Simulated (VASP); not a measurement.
Computed with PBEsol GGA, VASP's PBE PAW potentials (set 64) (plane waves; VASP).

Input for VASP

KPOINTS:
```
kpoints
0
G
  7 7 7
0 0 0
```

File POSCAR:
```
AlFe
1
    2.8455100000     0.0000000000     0.0000000000
    0.0000000000     2.8455100000     0.0000000000
    0.0000000000     0.0000000000     2.8455100000
Al Fe
1 1
Direct
 -0.0445220000   0.0039020000   0.0006960000
  0.5445220000   0.4960980000   0.4993040000
```

### INCAR
```
# general
SYSTEM  = AlFe
PREC    = Accurate
ENCUT   = 300   # plane-wave cut-off (eV)
LREAL   = .FALSE.
LASPH   = .TRUE.

# electronic loop
EDIFF   = 1E-6   # SCF stop (eV)
NELM    = 100   # most electronic steps
ALGO    = Normal   # blocked Davidson
LMAXMIX = 4   # l cut-off of mixed one-centre charges

# smearing
ISMEAR  = 0   # Gaussian
SIGMA   = 0.05   # width (eV)

# functional
GGA     = PS   # PBEsol

# spin
ISPIN   = 2   # spin-polarised

# ions
ISIF    = 2   # forces and stress, cell fixed

# output
LWAVE   = .FALSE.
LCHARG  = .FALSE.
LORBIT  = 11
```

POTCAR, in this order: Al Fe (PBE.64 set). Program: vasp_std. The INCAR's line for the spin-polarised start is left out here.

Output

File OSZICAR:
```
       N       E                     dE             d eps       ncg     rms          rms(c)
DAV:   1     0.211707562242E+02    0.21171E+02   -0.32700E+03  7888   0.621E+02
DAV:   2    -0.137545054097E+02   -0.34925E+02   -0.32232E+02  7643   0.140E+02
DAV:   3    -0.145285804316E+02   -0.77408E+00   -0.76432E+00  9098   0.254E+01
DAV:   4    -0.145385666053E+02   -0.99862E-02   -0.99817E-02  8566   0.271E+00
DAV:   5    -0.145388013825E+02   -0.23478E-03   -0.23477E-03  9027   0.441E-01    0.159E+01
DAV:   6    -0.157069230445E+02   -0.11681E+01   -0.40199E+01  9051   0.912E+01    0.145E+01
DAV:   7    -0.134873403550E+02    0.22196E+01   -0.20938E+01  8991   0.576E+01    0.372E+00
DAV:   8    -0.134630061874E+02    0.24334E-01   -0.35021E-01  8921   0.618E+00    0.185E+00
DAV:   9    -0.134560112209E+02    0.69950E-02   -0.28165E-02  9896   0.188E+00    0.111E+00
DAV:  10    -0.134531523490E+02    0.28589E-02   -0.44848E-03  8768   0.623E-01    0.331E-01
DAV:  11    -0.134531308369E+02    0.21512E-04   -0.11714E-03  9426   0.381E-01    0.143E-01
DAV:  12    -0.134531348023E+02   -0.39654E-05   -0.17137E-04  9516   0.147E-01    0.825E-02
DAV:  13    -0.134531345896E+02    0.21272E-06   -0.32344E-05  9122   0.690E-02    0.298E-02
DAV:  14    -0.134531467012E+02   -0.12112E-04   -0.40687E-05 10769   0.570E-02    0.237E-02
DAV:  15    -0.134531491928E+02   -0.24916E-05   -0.28926E-06  3985   0.216E-02    0.173E-02
DAV:  16    -0.134531527714E+02   -0.35786E-05   -0.28770E-05 10961   0.569E-02    0.936E-03
DAV:  17    -0.134531527574E+02    0.14032E-07   -0.63691E-06  4478   0.264E-02
   1 F= -.13453153E+02 E0= -.13451810E+02  d E =-.268526E-02  mag=     0.6097
```

**OUTCAR**
```
------------------------ aborting loop because EDIFF is reached ----------------------------------------
  FORCE on cell =-STRESS in cart. coord.  units (eV):
  Direction    XX          YY          ZZ          XY          YZ          ZX
  --------------------------------------------------------------------------------------
  Total        0.1158902      1.0208866      1.0281629     -0.1395045      0.0026263     -0.0249217
  in kB        8.0589208     70.9917287     71.4977149     -9.7010452      0.1826302     -1.7330346
  external PRESSURE =      50.1827881 kB  Pullay stress =       0.0000000 kB
  volume of cell :       23.04
      direct lattice vectors                 reciprocal lattice vectors
     2.845510000  0.000000000  0.000000000     0.351430851  0.000000000  0.000000000
     0.000000000  2.845510000  0.000000000     0.000000000  0.351430851  0.000000000
     0.000000000  0.000000000  2.845510000     0.000000000  0.000000000  0.351430851
 POSITION                                       TOTAL-FORCE (eV/Angst)
 -----------------------------------------------------------------------------------
      2.71882      0.01110      0.00198         2.138642     -0.228132     -0.040742
      1.54944      1.41165      1.42077        -2.138642      0.228132      0.040742
 -----------------------------------------------------------------------------------
    total drift:                                0.000002      0.000765      0.000114
  FREE ENERGIE OF THE ION-ELECTRON SYSTEM (eV)
  ---------------------------------------------------
  free  energy   TOTEN  =       -13.4531527574 eV

  energy  without entropy=      -13.4504674987  energy(sigma->0) =      -13.45181013

 total charge

# of ion       s       p       d       tot
------------------------------------------
    1        0.416   0.465   0.000   0.881
    2        0.454   0.533   6.537   7.524
--------------------------------------------------
tot          0.870   0.998   6.537   8.405

 magnetization (x)

# of ion       s       p       d       tot
------------------------------------------
    1       -0.006  -0.013   0.000  -0.019
    2       -0.001   0.007   0.633   0.638
--------------------------------------------------
tot         -0.007  -0.006   0.633   0.619
```
(Selected blocks of OUTCAR.)

At this cut-off the stress carries a Pulay error, which pulls relaxed volumes low. The run has a spin-polarised start.

The structure comes from a computed database's AlFe entry; how it stands against other phases isn't given here. The cell was not relaxed at this level, atoms are displaced from their ideal sites. The k-mesh is coarse (spacing up to 0.32 per Å, 2π included), so the numbers may not be converged in it. The run is one of a series of settings (GGA = PS against the base run), some of them coarse on purpose.
